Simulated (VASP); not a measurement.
# PmN (Pm-3m) in VASP: notebook

Runs on PmN. Level: PBE+U. Tasks: single point.

Everything below comes from runs of VASP 6.6.1. Logs are shortened: lines on timing, memory, paths and dates and some standing lists are left out, and cuts for length are marked.

## Step 1: The cell of the first run

Symmetry: Pm-3m, No. 221, cubic system. The conventional cell has a = 3.042 Å, b = 3.042 Å, c = 3.042 Å, α = 90.00°, β = 90.00°, γ = 90.00°. Pm (site symmetry m-3m) has 8 N at 2.63 Å and 6 Pm at 3.04 Å within 3.5 Å. Within 3.5 Å of N (site symmetry m-3m) lie 8 Pm at 2.63 Å and 6 N at 3.04 Å.

## Step 2: Single point, PBE+U, collinear spin (14.07 Å³/atom)

INCAR

```
ALGO = Normal ; EDIFF = 1E-6
ENCUT = 600 ; GGA = PE
GGA_COMPAT = F ; ISIF = 2
ISMEAR = 0 ; ISPIN = 2
LASPH = T ; LCHARG = F
LDAU = T ; LDAUJ = 0 0
LDAUL = 3 -1 ; LDAUPRINT = 1
LDAUTYPE = 2 ; LDAUU = 6 0
LMAXMIX = 6 ; LORBIT = 11
LREAL = F ; LWAVE = F
MAGMOM = 4.39 -0.14 ; NBANDS = 21
NELM = 200 ; PREC = Accurate
SIGMA = 0.05
```

KPOINTS

```
k-points
0
Gamma
  10 10 10
```

POSCAR

```
PmN
1.0
    3.0419555303      0.0000000000      0.0000000000
    0.0000000000      3.0419555303      0.0000000000
    0.0000000000      0.0000000000      3.0419555303
Pm N
1 1
Direct
    0.0000000000      0.0000000000      0.0000000000
    0.5000000000      0.5000000000      0.5000000000
```

Potentials or basis: VASP PAW PBE potentials, release 64 (Pm, N).

On the command line:

```
$ cat potpaw_PBE.64/Pm/POTCAR potpaw_PBE.64/N/POTCAR > POTCAR
$ mpirun -np 1 vasp_std > vasp.out
```

OUTCAR:

```text
EDIFF = 1E-6
   ENCUT = 600
   GGA = PE
   ISIF = 2
   ISMEAR = 0
   ISPIN = 2
   LASPH = T
   LORBIT = 11
   LREAL = F
   NELM = 200
   PREC = Accurate

 ion  position               nearest neighbor table
   1  0.000  0.000  0.000-   2 2.63   2 2.63   2 2.63   2 2.63   2 2.63   2 2.63   2 2.63   2 2.63

   2  0.500  0.500  0.500-   1 2.63   1 2.63   1 2.63   1 2.63   1 2.63   1 2.63   1 2.63   1 2.63

  LATTYP: Found a simple cubic cell.
 ALAT       =     3.0419555303

  Lattice vectors:

 A1 = (   3.0419555303,   0.0000000000,   0.0000000000)
 A2 = (   0.0000000000,   3.0419555303,   0.0000000000)
 A3 = (   0.0000000000,   0.0000000000,   3.0419555303)

Analysis of symmetry for initial positions (statically):
=====================================================================
 Subroutine PRICEL returns:
 Original cell was already a primitive cell.

 Routine SETGRP: Setting up the symmetry group for a
 simple cubic supercell.

 Subroutine GETGRP returns: Found 48 space group operations
 (whereof 48 operations were pure point group operations)
 out of a pool of 48 trial point group operations.

The static configuration has the point symmetry O_h .

Analysis of symmetry for dynamics (positions and initial velocities):
=====================================================================
 Subroutine PRICEL returns:
 Original cell was already a primitive cell.

 Routine SETGRP: Setting up the symmetry group for a
 simple cubic supercell.

 Subroutine GETGRP returns: Found 48 space group operations
 (whereof 48 operations were pure point group operations)
 out of a pool of 48 trial point group operations.

The dynamic configuration has the point symmetry O_h .

Analysis of structural, dynamic, and magnetic symmetry:
=====================================================================
 Subroutine PRICEL returns:
 Original cell was already a primitive cell.

 Routine SETGRP: Setting up the symmetry group for a
 simple cubic supercell.

 Subroutine GETGRP returns: Found 48 space group operations
 (whereof 48 operations were pure point group operations)
 out of a pool of 48 trial point group operations.

The overall configuration has the point symmetry O_h .

 Subroutine INISYM returns: Found 48 space group operations
 (whereof 48 operations are pure point group operations),
 and found     1 'primitive' translations

----------------------------------------------------------------------------------------

                                     Primitive cell

  volume of cell :      28.1487

  direct lattice vectors                    reciprocal lattice vectors
     3.041955530  0.000000000  0.000000000     0.328735904  0.000000000  0.000000000
[... 110 lines left out ...]
   LORBIT       =     11    0 simple, 1 ext, 2 COOP (PROOUT), +10 PAW based schemes
 LDA+U is selected, type is set to LDAUTYPE =  2
   angular momentum for each species LDAUL =     3   -1
   U (eV)           for each species LDAUU =   6.0  0.0
   J (eV)           for each species LDAUJ =   0.0  0.0
   GGA     = PE    functional components
   LHFCALC =     F    Hartree Fock is set to
   AEXX    =    0.0000 exact exchange contribution
   IVDW    =     0    specifies the selected vdW correction
   LEPSILON=     F    determine dielectric tensor
   LRPA    =     F    only Hartree local field effects (RPA)
 spin polarized calculation
 Gauss-broadening in eV      SIGMA  =   0.05
  energy-cutoff  :      600.00
  volume of cell :       28.15
 maximum number of plane-waves:       968
   NGX = 13   NGY = 13   NGZ = 13

atom =   1  type =  1  l = 3

 onsite density matrix

spin component  1

  0.7505  0.0000  0.2934  0.0000  0.0000  0.0000  0.0000
  0.0000  0.0930 -0.0000  0.0000 -0.0000 -0.0000  0.0000
  0.2934 -0.0000  0.5990 -0.0000 -0.0000 -0.0000 -0.0000
  0.0000  0.0000 -0.0000  0.9778  0.0000 -0.0000 -0.0000
  0.0000 -0.0000 -0.0000  0.0000  0.5990 -0.0000 -0.2934
  0.0000 -0.0000 -0.0000 -0.0000 -0.0000  0.3717  0.0000
  0.0000  0.0000 -0.0000 -0.0000 -0.2934  0.0000  0.7505

spin component  2

[... 16 lines left out ...]
  o =  0.3717  v = -0.6124  0.0000  0.7906  0.0000  0.0039  0.0032  0.0030  0.0000  0.0000  0.0000  0.0000  0.0000  0.0000  0.0000      0.0000  0.0000  0.0000  0.0000  0.0000  0.0000  0.0000  0.0000  0.0000  0.0000  0.0000  0.0000  0.0000  0.0000
  o =  0.3717  v = -0.0032  0.0000  0.0042 -0.0000 -0.7849 -0.1196 -0.6080  0.0000  0.0000  0.0000  0.0000  0.0000  0.0000  0.0000      0.0000  0.0000  0.0000  0.0000  0.0000  0.0000  0.0000  0.0000  0.0000  0.0000  0.0000  0.0000  0.0000  0.0000
  o =  0.3717  v =  0.0016  0.0000 -0.0020  0.0000 -0.0945  0.9928 -0.0732  0.0000  0.0000  0.0000  0.0000  0.0000  0.0000  0.0000      0.0000  0.0000  0.0000  0.0000  0.0000  0.0000  0.0000  0.0000  0.0000  0.0000  0.0000  0.0000  0.0000  0.0000
  o =  0.9778  v = -0.0020  0.0000 -0.0015 -0.9999  0.0080  0.0000 -0.0103  0.0000  0.0000  0.0000  0.0000  0.0000  0.0000  0.0000      0.0000  0.0000  0.0000  0.0000  0.0000  0.0000  0.0000  0.0000  0.0000  0.0000  0.0000  0.0000  0.0000  0.0000
  o =  0.9778  v = -0.0027 -0.0000 -0.0021  0.0131  0.6123 -0.0000 -0.7905  0.0000  0.0000  0.0000  0.0000  0.0000  0.0000  0.0000      0.0000  0.0000  0.0000  0.0000  0.0000  0.0000  0.0000  0.0000  0.0000  0.0000  0.0000  0.0000  0.0000  0.0000
  o =  0.9778  v = -0.7906 -0.0000 -0.6124  0.0024 -0.0021  0.0000  0.0027  0.0000  0.0000  0.0000  0.0000  0.0000  0.0000  0.0000      0.0000  0.0000  0.0000  0.0000  0.0000  0.0000  0.0000  0.0000  0.0000  0.0000  0.0000  0.0000  0.0000  0.0000

 number of electron      20.0000013 magnetization       3.9975599

 Free energy of the ion-electron system (eV)
  ---------------------------------------------------
  ext. energy  EPLUGINS =         0.00000000
  ---------------------------------------------------
  free energy    TOTEN  =       -14.05833781 eV

  energy without entropy =      -14.04579912  energy(sigma->0) =      -14.05206847

 E-fermi :   8.7122     XC(G=0): -12.2873

 val. band max:        8.7119874304   @ k =   0.5000   0.1000   0.1000
 cond. band min:       8.7142322386   @ k =   0.3000   0.2000   0.1000
 fundamental gap:      0.0022448082
 Fermi energy:         8.7121872635

 spin component 1

 k-point     1 :       0.0000    0.0000    0.0000
  band No.  band energies     occupation
      1     -30.4065      1.00000
      2      -9.5164      1.00000
      3      -9.5164      1.00000
      4      -9.5164      1.00000
      5      -4.3661      1.00000
      6       4.8051      1.00000
[... 1145 lines left out ...]
     20      17.4763      0.00000
     21      19.1198      0.00000

 [... further k-points ...]
[... 5 lines left out ...]
  --------------------------------------------------------------------------------------
  -------------------------------------------------------------------------------------
  Total        0.9965749      0.9965749      0.9965749      0.0000000      0.0000000      0.0000000
  in kB       56.7233592     56.7233592     56.7233592      0.0000000      0.0000000      0.0000000
  external PRESSURE =      56.7233592 kB  Pullay stress =       0.0000000 kB

 VOLUME and BASIS-vectors are now :
 -----------------------------------------------------------------------------
  energy-cutoff  :      600.00
  volume of cell :       28.15
      direct lattice vectors                 reciprocal lattice vectors
     3.041955530  0.000000000  0.000000000     0.328735904  0.000000000  0.000000000
     0.000000000  3.041955530  0.000000000     0.000000000  0.328735904  0.000000000
     0.000000000  0.000000000  3.041955530     0.000000000  0.000000000  0.328735904

 POSITION                                       TOTAL-FORCE (eV/Angst)
 -----------------------------------------------------------------------------------
      0.00000      0.00000      0.00000         0.000000      0.000000      0.000000
      1.52098      1.52098      1.52098         0.000000      0.000000      0.000000
 -----------------------------------------------------------------------------------
    total drift:                                0.000000      0.000000     -0.000000

  FREE ENERGIE OF THE ION-ELECTRON SYSTEM (eV)
  ---------------------------------------------------
  free  energy   TOTEN  =       -14.0583378104 eV

  energy  without entropy=      -14.0457991236  energy(sigma->0) =      -14.05206847

 total charge

# of ion       s       p       d       f       tot
--------------------------------------------------
    1        2.017   5.592   0.603   4.193  12.406
    2        1.248   2.354   0.000   0.000   3.602
--------------------------------------------------
tot          3.265   7.946   0.603   4.193  16.008

 magnetization (x)

# of ion       s       p       d       f       tot
--------------------------------------------------
    1       -0.010   0.004   0.086   4.080   4.160
    2       -0.011  -0.237   0.000   0.000  -0.248
--------------------------------------------------
tot         -0.021  -0.232   0.086   4.080   3.912
```

Run time: 92 s. Hardware: 1 thread of Intel Xeon (Emerald Rapids), shared host; peak memory 0.21 GiB.

Results:

```
Free energy                                           : -14.0583 eV
Pressure                                              : 5.7 GPa
Band gap on the k mesh                                : zero (filled and empty bands overlap)
Net moment                                            : 4.00 μB per cell
Site moments                                          : Pm +4.16; N -0.25 μB
Valence electrons inside the program's atomic spheres : Pm 12.41; N 3.60
```

Levels at points of the mesh, in eV from the Fermi level:
Spin up:
| k point | band 9 | band 10 | band 11 | band 12 | band 13 | band 14 | band 15 | band 16 |
| --- | --- | --- | --- | --- | --- | --- | --- | --- |
| (0.00, 0.00, 0.00) | -0.90 | -0.90 | -0.20 | -0.20 | -0.20 | 0.69 | 0.69 | 0.69 |
| (0.50, 0.00, 0.00) | -3.67 | -1.15 | -1.15 | -0.51 | -0.01 | -0.01 | 0.25 | 1.40 |
| (0.50, 0.50, 0.00) | -1.51 | -1.51 | -0.38 | 0.17 | 0.35 | 0.35 | 1.02 | 2.46 |
| (0.50, 0.50, 0.50) | -3.88 | -3.88 | -3.88 | 0.12 | 0.12 | 0.12 | 1.54 | 8.33 |
Spin down:
```csv
k point,band 4,band 5,band 6,band 7,band 8,band 9,band 10,band 11,band 12,band 13
"(0.00, 0.00, 0.00)",-16.79,-13.37,-0.05,-0.05,-0.05,-0.02,-0.02,4.55,4.60,4.60
"(0.50, 0.00, 0.00)",-16.46,-11.23,-4.20,-1.36,-1.36,1.28,3.90,4.40,4.80,4.80
"(0.50, 0.50, 0.00)",-16.21,-12.85,-1.52,-1.52,-0.28,2.01,3.53,4.87,4.87,4.94
"(0.50, 0.50, 0.50)",-18.36,-11.85,-4.76,-4.76,-4.76,4.52,5.08,5.08,5.08,5.28
```

Eigenvalues of the final occupation matrices:
| site | spin | trace | eigenvalues |
| --- | --- | --- | --- |
| site 1 f | 1 | 4.14 | 0.09 0.37 0.37 0.37 0.98 0.98 0.98 |
| site 1 f | 2 | 0.06 | 0.01 0.01 0.01 0.01 0.01 0.01 0.03 |

Caveat: the magnetic or orbital state may not be the lowest; the cell stands under pressure; spin-orbit coupling is left out, which moves the levels of the heavy elements.

(Continued in part 2 of 2.)

The gap in the log of VASP goes by the Fermi energy; the results here count the filled bands.